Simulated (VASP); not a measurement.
Level of theory: PBE GGA with D3 dispersion (Becke-Johnson damping), VASP's PBE PAW potentials (set 64) (plane waves; VASP).

VASP input:

**INCAR**
```
SYSTEM = Al slab of C/Al
PREC = Normal
ENCUT = 450
EDIFF = 1E-5
NELM = 100
ALGO = Normal
LREAL = Auto
LASPH = .TRUE.
ISMEAR = 1
SIGMA = 0.1
GGA = PE
IVDW = 12
LWAVE = .TRUE.
LCHARG = .FALSE.
NELMIN = 4
LDIPOL = .TRUE.
IDIPOL = 3
DIPOL = 0.5 0.5 0.5
SYMPREC = 1E-4
IBRION = 2
ISIF = 2
NSW = 70
EDIFFG = -0.03
```

### POSCAR
```
Al slab of C/Al
1
    4.9200000000     0.0000000000     0.0000000000
   -2.4600000000     4.2608450000     0.0000000000
    0.0000000000     0.0000000000    22.0148060000
Al
12
Direct
  0.0000000000   0.0000000000   0.3406800000
  0.3333330000   0.0000000000   0.4468930000
  0.3333330000   0.3333330000   0.5531070000
  0.0000000000   0.0000000000   0.6593200000
  0.3333330000   0.6666670000   0.3406800000
  0.6666670000   0.6666670000   0.4468930000
  0.6666670000   0.0000000000   0.5531070000
  0.3333330000   0.6666670000   0.6593200000
  0.6666670000   0.3333330000   0.3406800000
  0.0000000000   0.3333330000   0.4468930000
  0.0000000000   0.6666670000   0.5531070000
  0.6666670000   0.3333330000   0.6593200000
```

**KPOINTS**
```
K-points
0
Gamma
6 6 1
0 0 0
```

POTCAR, in this order: Al (PBE.64 set). Program: vasp_std.

The run wrote:

### OUTCAR
```
 ion  position               nearest neighbor table
   1  0.000  0.000  0.341-   5 2.84   9 2.84   9 2.84   5 2.84   9 2.84   5 2.84   2 2.86   6 2.86
                            10 2.86
   2  0.333  0.000  0.447-  10 2.84   6 2.84  10 2.84   6 2.84  10 2.84   6 2.84   1 2.86   5 2.86
                             9 2.86   3 2.86  11 2.86   7 2.86
   3  0.333  0.333  0.553-   7 2.84  11 2.84   7 2.84  11 2.84  11 2.84   7 2.84   4 2.86  12 2.86
                             8 2.86  10 2.86   2 2.86   6 2.86
   4  0.000  0.000  0.659-   8 2.84  12 2.84  12 2.84   8 2.84  12 2.84   8 2.84   7 2.86  11 2.86
                             3 2.86
   5  0.333  0.667  0.341-   1 2.84   9 2.84   9 2.84   1 2.84   1 2.84   9 2.84   2 2.86  10 2.86
                             6 2.86
   6  0.667  0.667  0.447-   2 2.84  10 2.84   2 2.84  10 2.84  10 2.84   2 2.84   1 2.86   5 2.86
                             9 2.86  11 2.86   7 2.86   3 2.86
   7  0.667  0.000  0.553-   3 2.84  11 2.84   3 2.84  11 2.84   3 2.84  11 2.84   4 2.86  12 2.86
                             8 2.86   6 2.86  10 2.86   2 2.86
   8  0.333  0.667  0.659-   4 2.84  12 2.84  12 2.84   4 2.84   4 2.84  12 2.84  11 2.86   7 2.86
                             3 2.86
   9  0.667  0.333  0.341-   1 2.84   5 2.84   5 2.84   1 2.84   1 2.84   5 2.84  10 2.86   2 2.86
                             6 2.86
  10  0.000  0.333  0.447-   2 2.84   6 2.84   2 2.84   6 2.84   6 2.84   2 2.84   9 2.86   1 2.86
                             5 2.86   3 2.86   7 2.86  11 2.86
  11  0.000  0.667  0.553-   7 2.84   3 2.84   7 2.84   3 2.84   3 2.84   7 2.84   8 2.86   4 2.86
                            12 2.86   6 2.86   2 2.86  10 2.86
  12  0.667  0.333  0.659-   4 2.84   8 2.84   8 2.84   4 2.84   4 2.84   8 2.84   7 2.86  11 2.86
                             3 2.86
  LATTYP: Found a hexagonal cell.
 ALAT       =     4.9200000000
 C/A-ratio  =     4.4745540650
 Subroutine PRICEL returns following result:
  LATTYP: Found a hexagonal cell.
 ALAT       =     2.8405604861
 C/A-ratio  =     7.7501627259
 Subroutine GETGRP returns: Found 12 space group operations
The static configuration has the point symmetry D_3d.
The dynamic configuration has the point symmetry D_3d.
 Subroutine INISYM returns: Found 12 space group operations
 Subroutine IBZKPT returns following result:
 Found      7 irreducible k-points:

 Following reciprocal coordinates:
...
```

File OSZICAR:
```
       N       E                     dE             d eps       ncg     rms          rms(c)
DAV:   1     0.114771993783E+03    0.11477E+03   -0.10797E+04   350   0.938E+02
DAV:   2    -0.369351470791E+02   -0.15171E+03   -0.14723E+03   473   0.161E+02
DAV:   3    -0.441536840275E+02   -0.72185E+01   -0.70625E+01   466   0.361E+01
DAV:   4    -0.444679970383E+02   -0.31431E+00   -0.31235E+00   579   0.863E+00
DAV:   5    -0.444777461553E+02   -0.97491E-02   -0.97455E-02   585   0.139E+00    0.509E+00
DAV:   6    -0.429041683437E+02    0.15736E+01   -0.81750E+00   398   0.901E+00    0.296E+00
DAV:   7    -0.426687445175E+02    0.23542E+00   -0.94276E-01   407   0.432E+00    0.167E+00
DAV:   8    -0.425391079261E+02    0.12964E+00   -0.45113E-01   401   0.225E+00    0.457E-01
DAV:   9    -0.425346403232E+02    0.44676E-02   -0.37011E-02   507   0.809E-01    0.267E-01
DAV:  10    -0.425309556136E+02    0.36847E-02   -0.65867E-03   433   0.354E-01    0.125E-01
DAV:  11    -0.425307287046E+02    0.22691E-03   -0.30317E-03   434   0.204E-01    0.597E-02
DAV:  12    -0.425310821686E+02   -0.35346E-03   -0.19710E-03   386   0.148E-01    0.361E-02
DAV:  13    -0.425316979165E+02   -0.61575E-03   -0.49422E-04   404   0.926E-02    0.156E-02
DAV:  14    -0.425318657157E+02   -0.16780E-03   -0.15626E-04   426   0.455E-02    0.114E-02
DAV:  15    -0.425321306003E+02   -0.26488E-03   -0.11424E-04   375   0.355E-02    0.696E-03
DAV:  16    -0.425321998671E+02   -0.69267E-04   -0.51165E-05   326   0.164E-02    0.434E-03
DAV:  17    -0.425324158946E+02   -0.21603E-03   -0.26231E-05   317   0.154E-02    0.292E-03
DAV:  18    -0.425326158646E+02   -0.19997E-03   -0.41899E-05   318   0.120E-02    0.139E-03
DAV:  19    -0.425326409941E+02   -0.25129E-04   -0.30340E-06   284   0.448E-03    0.103E-03
DAV:  20    -0.425326472502E+02   -0.62561E-05   -0.43647E-07   192   0.280E-03
   1 F= -.45614298E+02 E0= -.45612295E+02  d E =-.456143E+02
       N       E                     dE             d eps       ncg     rms          rms(c)
DAV:   1    -0.425540918521E+02   -0.21451E-01   -0.22454E-01   392   0.225E+00    0.182E-01
DAV:   2    -0.425530764380E+02    0.10154E-02   -0.18369E-02   412   0.662E-01    0.842E-02
DAV:   3    -0.425530251813E+02    0.51257E-04   -0.16066E-03   495   0.204E-01    0.482E-02
DAV:   4    -0.425530249281E+02    0.25322E-06   -0.17765E-04   543   0.621E-02    0.458E-02
DAV:   5    -0.425530262716E+02   -0.13435E-05   -0.15003E-05   295   0.184E-02
   2 F= -.45640941E+02 E0= -.45641023E+02  d E =-.266433E-01
       N       E                     dE             d eps       ncg     rms          rms(c)
DAV:   1    -0.425682562740E+02   -0.15231E-01   -0.59466E-01   392   0.365E+00    0.275E-01
DAV:   2    -0.425673330165E+02    0.92326E-03   -0.34355E-02   426   0.981E-01    0.126E-01
DAV:   3    -0.425673893103E+02   -0.56294E-04   -0.27379E-03   517   0.262E-01    0.947E-02
DAV:   4    -0.425673871485E+02    0.21619E-05   -0.19977E-04   552   0.675E-02    0.769E-02
DAV:   5    -0.425673917823E+02   -0.46338E-05   -0.39921E-05   366   0.270E-02
   3 F= -.45665474E+02 E0= -.45665007E+02  d E =-.511764E-01
       N       E                     dE             d eps       ncg     rms          rms(c)
DAV:   1    -0.425650180187E+02    0.23691E-02   -0.98889E-02   393   0.149E+00    0.113E-01
DAV:   2    -0.425649324033E+02    0.85615E-04   -0.55644E-03   435   0.396E-01    0.570E-02
DAV:   3    -0.425649408439E+02   -0.84405E-05   -0.39781E-04   508   0.101E-01    0.394E-02
DAV:   4    -0.425649418044E+02   -0.96053E-06   -0.30684E-05   360   0.278E-02
   4 F= -.45667152E+02 E0= -.45665861E+02  d E =-.528537E-01
       N       E                     dE             d eps       ncg     rms          rms(c)
DAV:   1    -0.425713484624E+02   -0.64076E-02   -0.25306E-01   350   0.244E+00    0.148E-01
DAV:   2    -0.425718373349E+02   -0.48887E-03   -0.11227E-02   468   0.548E-01    0.645E-02
DAV:   3    -0.425718753305E+02   -0.37996E-04   -0.71832E-04   535   0.129E-01    0.519E-02
DAV:   4    -0.425718911518E+02   -0.15821E-04   -0.38654E-05   463   0.333E-02    0.262E-02
DAV:   5    -0.425719034430E+02   -0.12291E-04   -0.39013E-05   358   0.282E-02    0.482E-03
DAV:   6    -0.425719030282E+02    0.41474E-06   -0.66628E-06   203   0.144E-02
   5 F= -.45685365E+02 E0= -.45684397E+02  d E =-.182135E-01
       N       E                     dE             d eps       ncg     rms          rms(c)
DAV:   1    -0.425590262265E+02    0.12877E-01   -0.22852E+00   350   0.734E+00    0.443E-01
DAV:   2    -0.425647533780E+02   -0.57272E-02   -0.98839E-02   454   0.166E+00    0.195E-01
DAV:   3    -0.425650460362E+02   -0.29266E-03   -0.63254E-03   534   0.393E-01    0.157E-01
DAV:   4    -0.425650790965E+02   -0.33060E-04   -0.32184E-04   512   0.931E-02    0.899E-02
DAV:   5    -0.425651116008E+02   -0.32504E-04   -0.38059E-04   372   0.833E-02    0.196E-02
DAV:   6    -0.425650994690E+02    0.12132E-04   -0.85595E-05   410   0.402E-02    0.109E-02
DAV:   7    -0.425651079147E+02   -0.84457E-05   -0.18626E-05   291   0.173E-02
   6 F= -.45712778E+02 E0= -.45716146E+02  d E =-.456264E-01
       N       E                     dE             d eps       ncg     rms          rms(c)
DAV:   1    -0.425701702536E+02   -0.50708E-02   -0.21082E-01   377   0.210E+00    0.145E-01
DAV:   2    -0.425699059493E+02    0.26430E-03   -0.12165E-02   403   0.575E-01    0.807E-02
DAV:   3    -0.425698661454E+02    0.39804E-04   -0.88327E-04   495   0.142E-01    0.551E-02
DAV:   4    -0.425698502615E+02    0.15884E-04   -0.86875E-05   485   0.430E-02    0.365E-02
DAV:   5    -0.425698517014E+02   -0.14399E-05   -0.28349E-05   326   0.221E-02
   7 F= -.45715276E+02 E0= -.45718874E+02  d E =-.249790E-02
       N       E                     dE             d eps       ncg     rms          rms(c)
DAV:   1    -0.425698665305E+02   -0.16269E-04   -0.20294E-02   376   0.653E-01    0.451E-02
DAV:   2    -0.425698403286E+02    0.26202E-04   -0.11773E-03   427   0.178E-01    0.236E-02
DAV:   3    -0.425698385692E+02    0.17594E-05   -0.80326E-05   460   0.431E-02    0.156E-02
DAV:   4    -0.425698389621E+02   -0.39292E-06   -0.60580E-06   203   0.135E-02
   8 F= -.45715967E+02 E0= -.45719530E+02  d E =-.318924E-02
```

**OUTCAR**
```
------------------------ aborting loop because EDIFF is reached ----------------------------------------
 Edisp (eV)   -3.14613
  FORCE on cell =-STRESS in cart. coord.  units (eV):
  Direction    XX          YY          ZZ          XY          YZ          ZX
  --------------------------------------------------------------------------------------
  Total      -2.65753    -2.65753     0.11764     0.00000     0.00000     0.00000
  in kB      -9.22599    -9.22599     0.40841     0.00000     0.00000     0.00000
  external pressure =       -6.01 kB  Pullay stress =        0.00 kB
  volume of cell :      461.50
      direct lattice vectors                 reciprocal lattice vectors
     4.920000000  0.000000000  0.000000000     0.203252033  0.117347615  0.000000000
    -2.460000000  4.260845000  0.000000000     0.000000000  0.234695231  0.000000000
     0.000000000  0.000000000 22.014806000     0.000000000  0.000000000  0.045423975
 POSITION                                       TOTAL-FORCE (eV/Angst)
 -----------------------------------------------------------------------------------
     -2.46000      4.26084      7.59333         0.000000     -0.000000     -0.006258
     -0.82000      4.26084      9.89628        -0.000000     -0.000000     -0.000666
      0.82000      1.42028     12.11852        -0.000000     -0.000000      0.000666
      2.46000      4.26084     14.42148        -0.000000     -0.000000      0.006258
     -0.00000      2.84056      7.59333         0.000000     -0.000000     -0.006258
      1.64000      2.84056      9.89628         0.000000     -0.000000     -0.000666
      0.82000      4.26084     12.11852        -0.000000     -0.000000      0.000666
     -0.00000      2.84056     14.42148        -0.000000      0.000000      0.006258
      2.46000      1.42028      7.59333         0.000000      0.000000     -0.006258
     -0.82000      1.42028      9.89628         0.000000      0.000000     -0.000666
     -1.64000      2.84056     12.11852        -0.000000      0.000000      0.000666
      2.46000      1.42028     14.42148        -0.000000      0.000000      0.006258
 -----------------------------------------------------------------------------------
    total drift:                               -0.000000     -0.000000      0.000000
  FREE ENERGIE OF THE ION-ELECTRON SYSTEM (eV)
  ---------------------------------------------------
  free  energy   TOTEN  =       -45.7159674419 eV

  energy  without entropy=      -45.7266552535  energy(sigma->0) =      -45.71953005

 reached required accuracy - stopping structural energy minimisation
```
(Selected blocks of OUTCAR.)

CONTCAR:
```
Al slab of C/Al
   1.00000000000000
     4.9199999999999999    0.0000000000000000    0.0000000000000000
    -2.4600000000000000    4.2608449999999998    0.0000000000000000
     0.0000000000000000    0.0000000000000000   22.0148060000000001
  Al
    12
Direct
     0.0000000000000000    1.0000000000000000    0.3449190567737129
     0.3333330000000032    1.0000000000000000    0.4495285434488402
     0.3333330000000032    0.3333330000000032    0.5504714565511598
     1.0000000000000000    1.0000000000000000    0.6550809432262870
     0.3333330000000032    0.6666669999999968    0.3449190567737129
     0.6666669999999968    0.6666669999999968    0.4495285434488402
     0.6666669999999968    1.0000000000000000    0.5504714565511598
     0.3333330000000032    0.6666669999999968    0.6550809432262870
     0.6666669999999968    0.3333330000000032    0.3449190567737129
     0.0000000000000000    0.3333330000000032    0.4495285434488402
     0.0000000000000000    0.6666669999999968    0.5504714565511598
     0.6666669999999968    0.3333330000000032    0.6550809432262870
```

**OUTCAR**
```
 val. band max:        1.2331295991   @ k =   0.1667  -0.0000   0.0000

 cond. band min:       1.3741633916   @ k =   0.3333  -0.0000   0.0000


 Fermi energy:         1.2979739900

 k-point     1 :       0.0000    0.0000    0.0000
  band No.  band energies     occupation
      1      -9.8566      2.00000
      2      -8.6997      2.00000
      3      -7.0590      2.00000
      4      -4.6685      2.00000
      5      -2.2348      2.00000
      6      -2.0335      2.00000
      7      -2.0334      2.00000
      8      -1.9411      2.00000
      9      -1.9411      2.00000
     10      -1.9411      2.00000
     11      -1.9411      2.00000
     12      -0.9737      2.00000
     13      -0.9737      2.00000
     14      -0.9737      2.00000
     15      -0.9736      2.00000
     16      -0.7976      2.00000
     17      -0.7975      2.00000
     18       0.4910      2.00000
     19       0.4910      2.00000
     20       0.4910      2.00000
     21       0.4910      2.00000
     22       0.8069      2.00000
     23       1.5888     -0.00031
     24       1.5889     -0.00031
     25       3.1942     -0.00000

 k-point     2 :       0.1667   -0.0000    0.0000
  band No.  band energies     occupation
      1      -9.6308      2.00000
      2      -8.4752      2.00000
      3      -6.8364      2.00000
      4      -4.4466      2.00000
      5      -4.3234      2.00000
      6      -3.2067      2.00000
      7      -3.0654      2.00000
      8      -3.0031      2.00000
      9      -2.0231      2.00000
     10      -1.9872      2.00000
     11      -1.9064      2.00000
     12      -1.6675      2.00000
     13      -0.6216      2.00000
     14      -0.5369      2.00000
     15      -0.5263      2.00000
     16       0.0196      2.00000
     17       0.2775      2.00000
     18       0.6320      2.00000
     19       0.6860      2.00000
     20       1.0169      2.00052
     21       1.2331      1.88114
     22       1.4570     -0.04707
     23       2.1565     -0.00000
...
```

The cell is a thin (111) slab with vacuum, built from Al (fcc) for a contact with graphite. Its in-plane lattice is held at the value that matches graphite, so the slab is strained and only the atoms relax. The slab is a metal: the space between the printed band edges comes from the coarse k-mesh.
